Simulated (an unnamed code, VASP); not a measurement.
# GaSbCl2 (honeycomb GaSb sheet capped with Cl on both sides) in two plane-wave programs

Wanted: the spread between two codes on one cell, functional and k mesh. Of the first pair: The structure shown is the end of the unnamed-code relaxation below.

Program: the unnamed code. Level of theory: plane waves, with VASP 6.6.1 beside it; PBE. Results are calculated unless marked as measured.

**1. The structure**

The cell holds 4 atoms: 1 Ga, 1 Sb and 2 Cl. Cell: a = 4.542 Å, b = 4.542 Å, c = 18.250 Å, α = 90.0°, β = 90.0°, γ = 120.0°. As first built, before any earlier steps moved the atoms or strained the cell (in the runner's words): own sheet built from covalent radii; start for a relaxation. Vacuum lies along c.

**2. The unnamed code: relaxation, PBE**

The unnamed code runs on its PAW soft_1 files.

This run makes the geometry at which the two programs are then compared.

input.yaml reads:

```yaml
crystal:
  lattice:
    - [4.5470331351, -2.841e-07, 0.0]
    - [-2.2735163215, 3.9378463489, 0.0]
    - [0.0, 0.0, 18.25]
  atoms:
    - { symbol: Ga, position: [0.3333333333, 0.6666666667, 0.5221449359] }
    - { symbol: Sb, position: [0.6666666667, 0.3333333333, 0.4828326258] }
    - { symbol: Cl, position: [0.3333333333, 0.6666666667, 0.6416961512] }
    - { symbol: Cl, position: [0.6666666667, 0.3333333333, 0.3533262871] }
kpoints:
  mp_grid: { grid: [6, 6, 1] }
scf:
  occupations: { method: fermi_dirac, width: 0.05 }
  max_iter: 100
  lower_state_search: "off"
hamiltonian:
  xc: pbe
  pseudopotentials: { kind: paw, paw: { folder: soft_1 } }
relax:
  adjacent_minimum: "off"
  f_tol: 0.01
  max_steps: 60
  cell: { fix: [c, alpha, beta] }
```

Started as:

```console
> dft run input.yaml --threads 4 --pin off --max-ram 10240MiB --backend cpu --events-out ev --progress --plain --runs-dir out
```

Numbers of over 12 decimals in the logs are rounded to 6 here.

What it wrote:

```text
Engine: dft, aarch64-unknown-linux-gnu
Pseudopotentials: kind: paw
Pseudopotential: Ga, paw, valence charge 13, recommended cutoff 420 eV (normal), soft_1/Ga.paw
Pseudopotential: Sb, paw, valence charge 15, recommended cutoff 420 eV (normal), soft_1/Sb.paw
Pseudopotential: Cl, paw, valence charge 7, recommended cutoff 420 eV (normal), soft_1/Cl.paw
Functional definition: PBE
  parameter kappa = 0.804
  parameter beta = 0.066725
  exchange = pbe_x(kappa = kappa, mu = beta*pi^2/3)
  correlation = pbe_c(beta = beta)
Crystal: 4 atoms, lattice volume = 326.776 Å³
Basis set: ecut = 420 eV, 6403 PW (Γ), exchange–correlation on 64×64×250 points (8 copies of the dense FFT grid, shifted against one another)
Bands: 26, of which v1, the nominal top of the filled ones, is band 21 counted from 1 (20 counted from 0)
Symmetry: 6 space group operations
Space group: P3m1 (ITA 156), of the structure as read, at distance tolerance 6.9e-5 Å
k-points: 7 of 36 (time reversal used)
Non-local potential: Ga, projectors of the file, l = 0: 2, l = 1: 2, l = 2: 3, l = 3: 1
Non-local potential: Sb, projectors of the file, l = 0: 2, l = 1: 2, l = 2: 2, l = 3: 1
Non-local potential: Cl, projectors of the file, l = 0: 2, l = 1: 2, l = 2: 1
PAW form: soft (Blöchl's): semilocal exchange-correlation on the pseudo side does not see the compensation charge
PAW one-centre angular grid: Ga, 590 points (default); XC on 64 Gauss nodes
PAW one-centre angular grid: Sb, 590 points (default); XC on 64 Gauss nodes
PAW one-centre angular grid: Cl, 110 points (default); XC on 64 Gauss nodes
Initial density: superposition of atomic densities (neutral atoms: chi_scale 0, normalization atom)
Initial wavefunctions: pseudopotential atomic-orbital guess
Functional: x = pbe(κ = 0.804, μ = 0.219515), c = pbe(β = 0.066725)
SCF iter   1: F=—  HF=-12429.544976 eV  |F-HF|=—  |Δ(HF+E_count)|=         —  Δρ=1.97e-2  dr2=2.18e0  ethr=3.10e-3  ⟨swp⟩=7.6  Hψ=994  notcnv=0
preconditioner: auto → Resta (q_TF=auto, 1.938 Å⁻¹)  ε∞=1.8  [insulator: Δε(μ)=0.334 eV  Ē_g=12.705 eV  σ=0.050 eV  W_gap=0.93  n_scr=52 (ndim 8)  ℏωp=11.6 eV  f_vac=0.587  D(μ)=0.10/eV (n_scr^D=0)  ε∞_Penn≈1.8  vacuum switching on, ρ_ref=1.2e-2 e/Å³]
SCF iter   2: F=—  HF=-12429.031024 eV  |F-HF|=—  |Δ(HF+E_count)|=   5.14e-1  Δρ=1.06e-2  dr2=2.90e-1  ethr=3.10e-3  ⟨swp⟩=3.6  Hψ=379  notcnv=0  defer=6
SCF iter   3: F=—  HF=-12429.000431 eV  |F-HF|=—  |Δ(HF+E_count)|=   3.06e-2  Δρ=4.71e-3  dr2=5.92e-2  ethr=6.91e-4  ⟨swp⟩=3.6  Hψ=370  notcnv=0  defer=6
SCF iter   4: F=—  HF=-12429.001470 eV  |F-HF|=—  |Δ(HF+E_count)|=   1.04e-3  Δρ=8.37e-4  dr2=2.38e-3  ethr=1.41e-4  ⟨swp⟩=3.4  Hψ=310  notcnv=0  defer=6
SCF iter   5: F=—  HF=-12429.001608 eV  |F-HF|=—  |Δ(HF+E_count)|=   1.38e-4  Δρ=2.95e-4  dr2=5.15e-4  ethr=5.68e-6  ⟨swp⟩=2.0  Hψ=297  notcnv=0  defer=6
SCF iter   6: F=—  HF=-12429.001529 eV  |F-HF|=—  |Δ(HF+E_count)|=   7.91e-5  Δρ=1.23e-4  dr2=6.91e-5  ethr=1.23e-6  ⟨swp⟩=2.1  Hψ=301  notcnv=0  defer=6
SCF iter   7: F=—  HF=-12429.001580 eV  |F-HF|=—  |Δ(HF+E_count)|=   5.14e-5  Δρ=5.67e-5  dr2=1.89e-5  ethr=1.65e-7  ⟨swp⟩=2.0  Hψ=233  notcnv=0  defer=6
SCF iter   8: F=—  HF=-12429.001584 eV  |F-HF|=—  |Δ(HF+E_count)|=   4.05e-6  Δρ=2.03e-5  dr2=1.29e-6  ethr=4.50e-8  ⟨swp⟩=2.0  Hψ=274  notcnv=0  defer=6
SCF iter   9: F=—  HF=-12429.001585 eV  |F-HF|=—  |Δ(HF+E_count)|=   1.16e-6  Δρ=5.31e-6  dr2=1.02e-7  ethr=3.07e-9  ⟨swp⟩=2.0  Hψ=288  notcnv=0  defer=6
SCF iter  10: F=-12429.001585 eV  HF=-12429.001585 eV  |F-HF|=3.85e-9  |Δ(HF+E_count)|=   1.74e-7  Δρ=1.27e-6  dr2=4.64e-9  ethr=2.38e-10  ⟨swp⟩=5.0  Hψ=723  notcnv=0
SCF 1 converged in 10 iterations: F = -12429.001585 eV  dr2 = 4.64e-9
  greatest PAW one-centre occupation: 0.996 electrons in one spin orbital (limit 2), on the Sb atom at site 1 (counted from 0), in its partial waves of l = 2
relax step   1: F+E_penalty+E_count = -12429.00158531 eV  Δ(F+E_penalty+E_count) = +0.000e0 eV  max|allowed force component| = 1.953e-2 eV/Å  Δτ_max = 0.0000 Å  P = -0.022 GPa  Ω = 326.776 Å³  fix = [c, alpha, beta]  reactions: c +0.004 GPa  (10 SCF iters, dr2 threshold 1.00e-7 eV, accepted)
[...]
relax step   2: F+E_penalty+E_count = -12429.00157878 eV  Δ(F+E_penalty+E_count) = +6.528e-6 eV  max|allowed force component| = 3.053e-2 eV/Å  Δτ_max = 0.0086 Å  P = -0.035 GPa  Ω = 325.795 Å³  energy of the carried Pulay correction = +3.403e-5 eV  fix = [c, alpha, beta]  (6 SCF iters, dr2 threshold 2.38e-8 eV, rejected (line search))
[...]
relax step   3: F+E_penalty+E_count = -12429.00176124 eV  Δ(F+E_penalty+E_count) = -1.759e-4 eV  max|allowed force component| = 6.473e-3 eV/Å  Δτ_max = 0.0030 Å  P = -0.011 GPa  Ω = 326.081 Å³  energy of the carried Pulay correction = +2.412e-5 eV  fix = [c, alpha, beta]  reactions: c +0.006 GPa  (9 SCF iters, accepted)
[...]
relax step   4: F+E_penalty+E_count = -12429.00174137 eV  Δ(F+E_penalty+E_count) = +1.986e-5 eV  max|allowed force component| = 6.484e-3 eV/Å  Δτ_max = 0.0000 Å  P = -0.011 GPa  Ω = 326.081 Å³  fix = [c, alpha, beta]  reactions: c +0.006 GPa  stress off target by 2.02e-2 GPa on what of the cell is left free  SCF on the basis re-selected at this cell (its energy is not comparable with the rows above)  (6 SCF iters)
basis re-selected at this cell: Δ(F+E_penalty+E_count) = +1.986e-5 eV, ΔP = -0.000 GPa vs the last step (what re-selecting the basis moved, of the pressure what is left beyond the Pulay correction that the steps carried, after the strain that the cell walked since its last selection, with what the two solves' SCF thresholds leave and, on support functions, any second-order correction that the steps lacked; it is no m [...]
SCF converged after 6 iterations
Free energy (F): -12429.001741 eV
Harris-Foulkes:  -12429.001741 eV  (|F-HF|=1.27e-11)
Internal energy: -12429.000273 eV  (E = F + TS)
E sigma→0 (E₀):  -12429.001007 eV
Entropy (-TS):   -0.001468 eV (-0.367 meV/atom)
Fermi energy:    -2.512281 eV
--- Per-component energies (eV) ---
  E_band       = -666.668417
  E_kinetic    = 576.902888
  E_local      = -17618.477094  (includes V_loc(G=0)·N_el)
  E_nonlocal   = 359.727645
  E_hartree    = 8581.153270
  E_xc         = -374.552947
  E_vxc        = -376.192502  (∫ρ·V_xc dr)
  E_paw        = -7854.139756  (= ΣΔE_a)
  E_vpaw       = -770.935952  (= ΣTr[D̂ρ^β])
  E_aug_tail   = 0.000140  (compensation charges beyond the density's cutoff)
  E_ewald      = 3900.385582
  E_smearing   = -0.001468  (= −TS)
  E_closure    = 0.000000  (closes the sum)
  Σ components = -12429.001741   (vs F -12429.001741, Δ=0.00e0)
--- Forces (eV/Å), atoms counted from 1 ---
  atom   1  Ga     0.00000000     0.00000000     0.00039148
  atom   2  Sb     0.00000000    -0.00000000     0.00648355
  atom   3  Cl    -0.00000000     0.00000000    -0.00041050
  atom   4  Cl    -0.00000000     0.00000000    -0.00646583
  max |Σ_I F_I| component: 1.30e-6 eV/Å
--- Stress (GPa, compression-positive) ---
       -0.020236       0.000000      -0.000000
        0.000000      -0.020236       0.000000
       -0.000000      -0.000000       0.006173
  P = ⅓ Tr σ = -0.0114 GPa (-0.114 kbar)
--- Relaxed structure (3 steps of the walk, 2 accepted, 1 SCFs on fresh bases) ---
  F+E_penalty+E_count = -12429.00174137 eV   max|allowed force component| = 6.484e-3 eV/Å   (the final SCF, on the basis selected at the relaxed cell)
  cell:  # Å, volume = 326.0806 Å³
    - [4.542194, -2.838047059799702e-7, 0]
    - [-2.271097, 3.933656, 0]
    - [0, 0, 18.25]
  atoms:
    - { symbol: Ga, position: [0.333333, 0.666667, 0.522271] }
    - { symbol: Sb, position: [0.666667, 0.333333, 0.482668] }
    - { symbol: Cl, position: [0.333333, 0.666667, 0.641827] }
    - { symbol: Cl, position: [0.666667, 0.333333, 0.353234] }
```

Wall time 5.1 s (4 threads of Arm Neoverse V2, shared host); peak memory 0.57 GiB.

In the SCF lines HF is the Harris–Foulkes energy and dr2 the Hartree energy of the density residual, in eV; the loop may stop once dr2 is under the threshold and the program's other checks hold. Hψ counts applications of the Hamiltonian.

**3. VASP: single point, PBE, cell relaxed in part, pair 1**

The same cell, functional, mesh and smearing now go to VASP, with its own data sets.

Lines of VASP's logs that name or quote its potential files are left out.

INCAR reads:

```
SYSTEM = GaSbCl2
PREC = Accurate
ENCUT = 500
EDIFF = 1E-06
NELM = 120
ISMEAR = -1
SIGMA = 0.05
LREAL = .FALSE.
ALGO = Normal
GGA = PE
NBANDS = 22
LORBIT = 11
LWAVE = .FALSE.
LCHARG = .FALSE.
ISIF = 2
LASPH = .TRUE.
GGA_COMPAT = .FALSE.
EFERMI = MIDGAP
```

POSCAR reads:

```
GaSbCl2
1.0
    4.5421944818     -0.0000002838      0.0000000000
   -2.2710969951      3.9336559521      0.0000000000
    0.0000000000      0.0000000000     18.2500000000
Ga Sb Cl
1 1 2
Direct
    0.3333333333      0.6666666667      0.5222712472
    0.6666666667      0.3333333333      0.4826676495
    0.3333333333      0.6666666667      0.6418266495
    0.6666666667      0.3333333333      0.3532344539
```

KPOINTS reads:

```
Automatic mesh
0
Gamma
6 6 1
0 0 0
```

The projector-augmented-wave data sets are Ga_d, Sb and Cl (PBE family, release 64).

Started as:

```console
> mpirun -np 1 vasp_std
```

What it wrote:

```text
[banner, memory and clock lines left out]
running    1 mpi-ranks, on    1 nodes
 distrk:  each k-point on    1 cores,    1 groups
 distr:  one band on    1 cores,    1 groups

 POSCAR found type information on POSCAR GaSbCl
 POSCAR found :  3 types and       4 ions
 LDA part: xc-table for (Slater+PW92), standard interpolation
 POSCAR, INCAR and KPOINTS ok, starting setup
 FFT: planning ... GRIDC
 FFT: planning ... GRID_SOFT
 FFT: planning ... GRID
 WAVECAR not read
 entering main loop
       N       E                     dE             d eps       ncg     rms          rms(c)
DAV:   1     0.236601174801E+03    0.23660E+03   -0.11954E+04   324   0.115E+03
DAV:   2     0.240806162462E+02   -0.21252E+03   -0.20286E+03   442   0.240E+02
DAV:   3    -0.123687351513E+02   -0.36449E+02   -0.36000E+02   400   0.102E+02
DAV:   4    -0.136543693413E+02   -0.12856E+01   -0.12829E+01   410   0.232E+01
DAV:   5    -0.136827411671E+02   -0.28372E-01   -0.28362E-01   412   0.332E+00    0.693E+00
DAV:   6    -0.131694969265E+02    0.51324E+00   -0.72214E-01   452   0.105E+01    0.487E+00
DAV:   7    -0.131213404320E+02    0.48156E-01   -0.46474E-01   442   0.793E+00    0.134E+00
DAV:   8    -0.131180218501E+02    0.33186E-02   -0.11570E-01   424   0.426E+00    0.574E-01
DAV:   9    -0.131192250231E+02   -0.12032E-02   -0.15697E-02   380   0.833E-01    0.320E-01
DAV:  10    -0.131196237813E+02   -0.39876E-03   -0.22753E-03   522   0.590E-01    0.157E-01
DAV:  11    -0.131204548580E+02   -0.83108E-03   -0.14795E-03   374   0.229E-01    0.536E-02
DAV:  12    -0.131205977129E+02   -0.14285E-03   -0.85457E-05   426   0.659E-02    0.388E-02
DAV:  13    -0.131209318137E+02   -0.33410E-03   -0.82503E-05   350   0.817E-02    0.165E-02
DAV:  14    -0.131211777766E+02   -0.24596E-03   -0.65530E-05   388   0.431E-02    0.195E-02
DAV:  15    -0.131213219910E+02   -0.14421E-03   -0.17933E-05   332   0.228E-02    0.144E-02
DAV:  16    -0.131213968782E+02   -0.74887E-04   -0.68650E-06   350   0.198E-02    0.406E-03
DAV:  17    -0.131214998925E+02   -0.10301E-03   -0.12657E-05   276   0.145E-02    0.721E-03
DAV:  18    -0.131215034008E+02   -0.35083E-05   -0.38068E-07   268   0.497E-03    0.485E-03
DAV:  19    -0.131215153150E+02   -0.11914E-04   -0.71479E-07   272   0.429E-03    0.157E-03
DAV:  20    -0.131215236390E+02   -0.83240E-05   -0.74656E-07   278   0.366E-03    0.708E-04
DAV:  21    -0.131215250876E+02   -0.14486E-05   -0.91128E-08   262   0.157E-03    0.285E-04
DAV:  22    -0.131215262916E+02   -0.12040E-05   -0.12172E-07   238   0.189E-03    0.424E-04
DAV:  23    -0.131215264804E+02   -0.18878E-06   -0.30523E-08   268   0.867E-04
   1 F= -.13121526E+02 E0= -.13120814E+02  d E =-.142562E-02
```

OUTCAR, selected parts (step 3):

```text
ion  position               nearest neighbor table
   1  0.333  0.667  0.522-   3 2.18   2 2.72   2 2.72   2 2.72
   2  0.667  0.333  0.483-   4 2.36   1 2.72   1 2.72   1 2.72
   3  0.333  0.667  0.642-   1 2.18
   4  0.667  0.333  0.353-   2 2.36

  LATTYP: Found a hexagonal cell.
 ALAT       =     4.5421944818
 C/A-ratio  =     4.0178816810

 Subroutine GETGRP returns: Found  6 space group operations
 (whereof  6 operations were pure point group operations)

The static configuration has the point symmetry C_3v.

 Found      7 irreducible k-points:

   k-points           NKPTS =      7   k-points in BZ     NKDIM =      7   number of bands    NBANDS=     22

   dimension x,y,z NGX =    36 NGY =   36 NGZ =  140
   dimension x,y,z NGXF=    72 NGYF=   72 NGZF=  280

   ENCUT  =  500.0 eV  36.75 Ry    6.06 a.u.   8.28  8.28 33.27*2*pi/ulx,y,z

   NELECT =      32.0000    total number of electrons

 k-points in reciprocal lattice and weights: Automatic mesh
   0.00000000  0.00000000  0.00000000       0.028
   0.16666667 -0.00000000  0.00000000       0.167
   0.33333333  0.00000000  0.00000000       0.167
   0.50000000 -0.00000000  0.00000000       0.083
   0.16666667  0.16666667  0.00000000       0.167
   0.33333333  0.16666667  0.00000000       0.333
   0.33333333  0.33333333  0.00000000       0.056

 average (electrostatic) potential at core
       1 -73.4844       2 -96.0773       3 -98.0516       4 -98.6143

 E-fermi :  -3.2018

 k-point     1 :       0.0000    0.0000    0.0000
  band No.  band energies     occupation
    ...
     12      -5.8471      2.00000
     13      -5.2354      2.00000
     14      -5.2354      2.00000
     15      -3.3755      1.93983
     16      -3.3755      1.93983
     17      -3.0655      0.12292
     18      -1.4566      0.00000
     19       0.5099      0.00000
     20       0.5099      0.00000
     21       2.0121      0.00000
    ...

 k-point     2 :       0.1667   -0.0000    0.0000
  band No.  band energies     occupation
    ...
     12      -5.9281      2.00000
     13      -5.3814      2.00000
     14      -5.2836      2.00000
     15      -4.6132      2.00000
     16      -3.6243      1.99957
     17      -1.6742      0.00000
     18      -1.2791      0.00000
     19       0.6052      0.00000
     20       1.2382      0.00000
     21       2.4234      0.00000
    ...

 k-point     3 :       0.3333    0.0000    0.0000
  band No.  band energies     occupation
    ...
     12      -6.0987      2.00000
     13      -5.5696      2.00000
     14      -5.3727      2.00000
     15      -5.1941      2.00000
     16      -3.9644      2.00000
     17      -1.5679      0.00000
     18      -0.9123      0.00000
     19       1.5716      0.00000
     20       2.6753      0.00000
     21       2.6925      0.00000
    ...

  Total       -0.0749806     -0.0749806     -0.0899726     -0.0000000      0.0000000      0.0000000
  in kB       -0.3684125     -0.3684125     -0.4420748     -0.0000000      0.0000000      0.0000000
  external PRESSURE =      -0.3929666 kB  Pullay stress =       0.0000000 kB

  energy-cutoff  :      500.00
  volume of cell :      326.08
      direct lattice vectors                 reciprocal lattice vectors
     4.542194482 -0.000000284  0.000000000     0.220157908  0.127108209  0.000000000
    -2.271096995  3.933655952  0.000000000     0.000000016  0.254216446  0.000000000
     0.000000000  0.000000000 18.250000000     0.000000000  0.000000000  0.054794521

 POSITION                                       TOTAL-FORCE (eV/Angst)
 -----------------------------------------------------------------------------------
      0.00000      2.62244      9.53145        -0.000000      0.000000      0.021411
      2.27110      1.31122      8.80868         0.000000      0.000000      0.002151
      0.00000      2.62244     11.71334        -0.000000     -0.000000     -0.023586
      2.27110      1.31122      6.44653        -0.000000      0.000000      0.000024
 -----------------------------------------------------------------------------------
    total drift:                                0.000000      0.000000      0.002340

  FREE ENERGIE OF THE ION-ELECTRON SYSTEM (eV)
  ---------------------------------------------------
  free  energy   TOTEN  =       -13.1215264804 eV

  energy  without entropy=      -13.1201008615  energy(sigma->0) =      -13.12081367

 total charge
# of ion       s       p       d       tot
------------------------------------------
    1        0.888   0.719   9.998  11.605
    2        1.155   1.204   0.043   2.403
    3        1.605   3.496   0.000   5.102
    4        1.610   3.475   0.000   5.084
--------------------------------------------------
tot          5.258   8.894  10.042  24.194

[... 3 further parts left out ...]
```

**4. Side by side**

Known differences besides the potentials themselves: the data sets hold 42 valence electrons in the unnamed code (on its PAW soft_1 files) and 32 in VASP; the cutoff is 420 eV in the unnamed code and 500 eV in VASP; the unnamed code's pressure holds a Pulay correction, VASP's none. Total energies have different zeros and are not compared.

Both answers:

```
              quantity  unnamed  VASP  difference
        pressure (GPa)   -0.01  -0.04       +0.03
gap on the k mesh (eV)   0.306  0.310      -0.004
```

The largest component of a force difference here is 23 meV/Å. A gap on the mesh is an upper bound, since the band edges may lie between its points. Where the cell holds vacuum, a pressure given here is an average over it and none of the material.

**5. The unnamed code: relaxation, PBE**

The two programs are compared at the cell with which this relaxation starts, whose forces are those of its first step.

The structure compared here is the start of the unnamed-code relaxation; VASP solves that cell, so the two are compared at the walk's first step.

input.yaml, the sections that differ from step 2:

```yaml
crystal:
  lattice:
    - [4.619559, 0.0, 0.0]
    - [-2.309779, 4.000655, 0.0]
    - [0.0, 0.0, 18.25]
  atoms:
    - { symbol: Ga, position: [0.33333333, 0.66666667, 0.51876712] }
    - { symbol: Sb, position: [0.66666667, 0.33333333, 0.48589041] }
    - { symbol: Cl, position: [0.33333333, 0.66666667, 0.64150685] }
    - { symbol: Cl, position: [0.66666667, 0.33333333, 0.35383562] }
kpoints:
  mp_grid: { grid: [4, 4, 1] }
relax:
  adjacent_minimum: "off"
  f_tol: 0.05
  max_steps: 40
  cell: { fix: [c, alpha, beta] }
# scf, hamiltonian: as in step 2
```

Started as:

```console
> dft run input.yaml --threads 4 --pin off --max-ram 10240MiB --backend cpu --events-out ev --progress --plain --runs-dir out
```

What it wrote:

```text
[...]
Crystal: 4 atoms, lattice volume = 337.283 Å³
Basis set: ecut = 420 eV, 6643 PW (Γ), exchange–correlation on 64×64×250 points (8 copies of the dense FFT grid, shifted against one another)
Bands: 26, of which v1, the nominal top of the filled ones, is band 21 counted from 1 (20 counted from 0)
Symmetry: 6 space group operations
[...]
k-points: 4 of 16 (time reversal used)
[...]
--- Relaxed structure (6 steps of the walk, 6 accepted, 1 SCFs on fresh bases) ---
[...]
cell:  # Å, volume = 326.7757 Å³
    - [4.547033, -2.8414302682863626e-7, 0]
    - [-2.273516, 3.937846, 0]
    - [0, 0, 18.25]
  atoms:
    - { symbol: Ga, position: [0.333333, 0.666667, 0.522145] }
    - { symbol: Sb, position: [0.666667, 0.333333, 0.482833] }
    - { symbol: Cl, position: [0.333333, 0.666667, 0.641696] }
    - { symbol: Cl, position: [0.666667, 0.333333, 0.353326] }
[key lines of the parts left out:]
SCF converged after 6 iterations
Free energy (F): -12428.927164 eV
Fermi energy:    -2.525116 eV
P = ⅓ Tr σ = -0.0078 GPa (-0.078 kbar)
```

The job ended after 8.4 s (4 threads of Arm Neoverse V2, shared host; peak memory 0.53 GiB).

(Continued in part 2 of 2.)

[Lines on the potential files, build, host, timing and source positions are cut from VASP's logs without a mark.]

[Logs are printed without paths, hosts, clocks, repeated set-up lines and the standing remarks that a program may print on its own settings, such as how far it seeks lower states.]

[Hosts, paths, dates, database ids (printed as entryN), source tags and the programs' standing remarks are cut or masked in the printed files.]

[VASP runs that did not converge can be left out without a line of their own.]
